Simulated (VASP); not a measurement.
Here is the system:

```yaml
crystal:
  lattice:
    - [-2.24593, 2.24593, 3.40593]
    - [2.24593, -2.24593, 3.40593]
    - [2.24593, 2.24593, -3.40593]
  atoms:
    - { symbol: B, position: [0.25000, 0.75000, 0.50000] }
    - { symbol: As, position: [0.00000, 0.00000, 0.00000] }
    - { symbol: O, position: [0.14392, 0.02663, 0.43559] }
    - { symbol: O, position: [0.97337, 0.40896, 0.11729] }
    - { symbol: O, position: [0.59104, 0.70833, 0.56441] }
    - { symbol: O, position: [0.29167, 0.85608, 0.88271] }
```

Calculation: PBEsol GGA, VASP's PBE PAW potentials (set 64) (plane waves; VASP 6.6.1). Settings: 400 eV cut-off, 8×8×8 Γ-centred mesh, Gaussian smearing of 0.010 eV, potentials B As O.

At this cut-off the stress carries a Pulay error, which pulls relaxed volumes low.

### Question
Which forces act on the atoms, in eV/Å?

### Answer

```csv
atom,Fx,Fy,Fz
B1,0.000,0.000,0.000
As2,0.000,0.000,0.000
O3,0.251,0.332,-0.273
O4,0.332,-0.251,0.273
O5,-0.251,-0.332,-0.273
O6,-0.332,0.251,0.273
```

### Question
Give the stress tensor in GPa (positive for a compressed cell).

### Answer

```
-1.89   0.00   0.00
 0.00  -1.89   0.00
 0.00   0.00  -2.96
```
The pressure is its mean diagonal, -2.25 GPa.

The structure comes from a computed database's BAsO4 entry (I-4); how it stands against other phases isn't given here. The cell was not relaxed at this level.
